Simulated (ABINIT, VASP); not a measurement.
A VASP calculation is set up with these files.

POSCAR:
```
KNbO3
1
    3.9311580000     0.0000000000     0.0000000000
    0.0000000000     3.9311580000     0.0000000000
    0.0000000000     0.0000000000     3.9311580000
K Nb O
1 1 3
Direct
  0.0000000000   0.0000000000   0.0000000000
  0.5000000000   0.5000000000   0.5000000000
  0.5000000000   0.0000000000   0.5000000000
  0.0000000000   0.5000000000   0.5000000000
  0.5000000000   0.5000000000   0.0000000000
```

INCAR:
```
# general
SYSTEM  = KNbO3
PREC    = Accurate
ENCUT   = 400
LREAL   = .FALSE.
LASPH   = .TRUE.

# electronic loop
EDIFF   = 1E-6
NELM    = 100
ALGO    = Normal
LMAXMIX = 4

# smearing
ISMEAR  = -1
SIGMA   = 0.05

# functional
GGA     = PS

# ions
ISIF    = 2

# output
LWAVE   = .FALSE.
LCHARG  = .FALSE.
```

File KPOINTS:
```
Automatic mesh
0
G
7 7 7
0 0 0
```

POTCAR, in this order: K_sv Nb_sv O (PBE.64 set). Program: vasp_std.

Q: Write an input for ABINIT that does the same calculation.

A: One input that does it (PBEsol, norm-conserving pseudopotentials (PseudoDojo nc-sr-04 PBEsol standard)):
```
# KNbO3, PseudoDojo nc-sr-04 PBEsol standard
pp_dirpath "./"
pseudos "K.upf, Nb.upf, O.upf"
acell 3*1.0
rprim
         7.4288119726    0.0000000000    0.0000000000
         0.0000000000    7.4288119726    0.0000000000
         0.0000000000    0.0000000000    7.4288119726
natom 5
ntypat 3
znucl 19 41 8
typat 1 2 3 3 3
xred
         0.0000000000    0.0000000000    0.0000000000
         0.5000000000    0.5000000000    0.5000000000
         0.5000000000    0.0000000000    0.5000000000
         0.0000000000    0.5000000000    0.5000000000
         0.5000000000    0.5000000000    0.0000000000
ecut 84 Ry
occopt 3
tsmear 0.05 eV
nband 27
kptopt 1
ngkpt 7 7 7
nshiftk 1
shiftk 0 0 0
nstep 50
tolvrs 1.0e-10
prtwf 0
prtden 0
enunit 1
```
The two runs describe the same crystal, functional and task. Each code takes its own potentials, basis and convergence tests.

The structure is a typed KNbO3 crystal (Pm-3m). The cell was not relaxed at this level, and it may have been scaled.
